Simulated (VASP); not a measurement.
Output of a VASP run:

OSZICAR:
```
       N       E                     dE             d eps       ncg     rms          rms(c)
DAV:   1     0.792442688068E+02    0.79244E+02   -0.91736E+03   608   0.103E+03
DAV:   2    -0.453112171601E+01   -0.83775E+02   -0.80917E+02   728   0.225E+02
DAV:   3    -0.728016874985E+01   -0.27490E+01   -0.27446E+01   596   0.382E+01
DAV:   4    -0.730015338717E+01   -0.19985E-01   -0.19984E-01   674   0.384E+00
DAV:   5    -0.730040900935E+01   -0.25562E-03   -0.25562E-03   650   0.414E-01    0.402E+00
DAV:   6    -0.703108455320E+01    0.26932E+00   -0.57050E-01   614   0.486E+00    0.261E+00
DAV:   7    -0.701111219269E+01    0.19972E-01   -0.90619E-02   602   0.174E+00    0.141E+00
DAV:   8    -0.700729561635E+01    0.38166E-02   -0.13142E-02   602   0.904E-01    0.183E-01
DAV:   9    -0.700703646104E+01    0.25916E-03   -0.10261E-03   656   0.220E-01    0.667E-02
DAV:  10    -0.700706046490E+01   -0.24004E-04   -0.16569E-04   578   0.821E-02    0.233E-02
DAV:  11    -0.700705684560E+01    0.36193E-05   -0.12975E-05   626   0.295E-02    0.134E-02
DAV:  12    -0.700705678686E+01    0.58743E-07   -0.21556E-06   558   0.111E-02
   1 F= -.70070568E+01 E0= -.70070568E+01  d E =-.700706E+01
```

**OUTCAR**
```
------------------------ aborting loop because EDIFF is reached ----------------------------------------
  FORCE on cell =-STRESS in cart. coord.  units (eV):
  Direction    XX          YY          ZZ          XY          YZ          ZX
  --------------------------------------------------------------------------------------
  Total       -0.0179281     -0.0179281     -0.0179281      0.0000000      0.0000000      0.0000000
  in kB       -0.5692659     -0.5692659     -0.5692659      0.0000000      0.0000000      0.0000000
  external PRESSURE =      -0.5692659 kB  Pullay stress =       0.0000000 kB
  volume of cell :       50.46
      direct lattice vectors                 reciprocal lattice vectors
     3.695246378  0.000000000  0.000000000     0.270617950  0.000000000  0.000000000
     0.000000000  3.695246378  0.000000000     0.000000000  0.270617950  0.000000000
     0.000000000  0.000000000  3.695246378     0.000000000  0.000000000  0.270617950
  FREE ENERGIE OF THE ION-ELECTRON SYSTEM (eV)
  ---------------------------------------------------
  free  energy   TOTEN  =        -7.0070567869 eV

  energy  without entropy=       -7.0070567869  energy(sigma->0) =       -7.00705679

 reached required accuracy - stopping structural energy minimisation
```
(Selected blocks of OUTCAR.)

File POSCAR:
```
TlCl
1
    3.6952463782     0.0000000000     0.0000000000
    0.0000000000     3.6952463782     0.0000000000
   -0.0000000000     0.0000000000     3.6952463782
Tl Cl
1 1
Direct
  0.0000000000   0.0000000000   0.0000000000
  0.5000000000   0.5000000000   0.5000000000
```

Q: Write an INCAR and KPOINTS that could have produced this output.

A: This is not unique; one that fits is the input of the run itself, LDA (Ceperley-Alder, Perdew-Zunger), plane waves, VASP's LDA PAW potentials (set 64).

KPOINTS:
```
K-points
0
Gamma
 7 7 7
```

### INCAR
```
! general
SYSTEM  = TlCl
PREC    = Accurate
ENCUT   = 400
LREAL   = .FALSE.
LASPH   = .TRUE.

! electronic loop
EDIFF   = 1E-6
NELM    = 100
ALGO    = Normal
LMAXMIX = 4

! smearing
ISMEAR  = 0
SIGMA   = 0.05

! ions
IBRION  = 2
NSW     = 60
ISIF    = 3
EDIFFG  = -0.01

! output
LWAVE   = .FALSE.
LCHARG  = .FALSE.
```

POTCAR, in this order: Tl_d Cl (LDA.64 set). Program: vasp_std.

The structure comes from a computed database's TlCl entry (Pm-3m); how it stands against other phases isn't given here. It was relaxed first, which changed the volume by -11 %. The start is the result of an earlier pass.
